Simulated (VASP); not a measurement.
VASP runs on TiSe (a trial cell in the wurtzite structure, space group P6_3mc) share one base input (PBE GGA, plane waves, VASP's PBE PAW potentials (set 64)) and change the settings named in each case.

**INCAR**
```
ISMEAR = 0   # Gaussian
ISIF = 2
SIGMA = 0.05   # width (eV)
EDIFF = 1E-6   # SCF stop (eV)
NELM = 100   # most electronic steps
ENCUT = 400
LWAVE = .False.
LREAL = .False.   # projection in real space or not
LASPH = .True.
ALGO = Normal   # blocked Davidson
SYSTEM = TiSe
PREC = Accurate
GGA = PE   # PBE
LCHARG = .False.
LMAXMIX = 4
```

POSCAR:
```
TiSe
4.3158850
  1.0000000000   0.0000000000   0.0000000000
 -0.4999998841   0.8660253922   0.0000000000
  0.0000000000   0.0000000000   1.6377690786
Ti Se
2 2
Cart
  0.5000005386   0.2886748421   0.0000000000
 -0.0000004228   0.5773505502   0.8188845393
  0.5000005386   0.2886748421   1.0239332280
 -0.0000004228   0.5773505502   0.2050486886
```

KPOINTS:
```
kpoints
0
gamma
6 6 3
0 0 0
```

POTCAR, in this order: Ti_sv Se (PBE.64 set). Program: vasp_std.

| change | E(σ→0) (eV/atom) | largest force (eV/Å) | −TS (eV) | irreducible k-points |
|---|---|---|---|---|
| base run | -6.0727 | 0.255 | -0.0162 | 14 |
| KGAMMA = .FALSE., KSPACING = 0.5, KPOINTS file removed | -6.0717 | 0.306 | -0.0160 | 6 |
| KGAMMA = .TRUE., KSPACING = 0.4, KPOINTS file removed | -6.0770 | 0.279 | -0.0142 | 10 |
| KGAMMA = .TRUE., KSPACING = 0.2, KPOINTS file removed | (withheld) | (withheld) | (withheld) | 36 |
| KGAMMA = .TRUE., KSPACING = 0.35, KPOINTS file removed | -6.0770 | 0.279 | -0.0142 | 10 |
| KGAMMA = .TRUE., KSPACING = 0.25, KPOINTS file removed | -6.0771 | 0.229 | -0.0121 | 24 |

### Question
Fill in the missing entries.

### Answer

- KGAMMA = .TRUE., KSPACING = 0.2, KPOINTS file removed, E(σ→0) (eV/atom): -6.0779
- KGAMMA = .TRUE., KSPACING = 0.2, KPOINTS file removed, largest force (eV/Å): 0.243
- KGAMMA = .TRUE., KSPACING = 0.2, KPOINTS file removed, −TS (eV): -0.0104

Left out are runs that ran out of time, are held back, or changed the cell or the kind of run, fixed moments of cells without a moment, rows past the twelfth, gaps on odd meshes, pressures of charged cells and columns that move by less than the noise.

The structure was generated: TiSe was put into the wurtzite type (P6_3mc), which need not be its known phase. The cell was not relaxed at this level, forces remain on its atoms. All runs are without spin polarization, so a magnetic state, which open d shells on Ti could favour, was not tried.
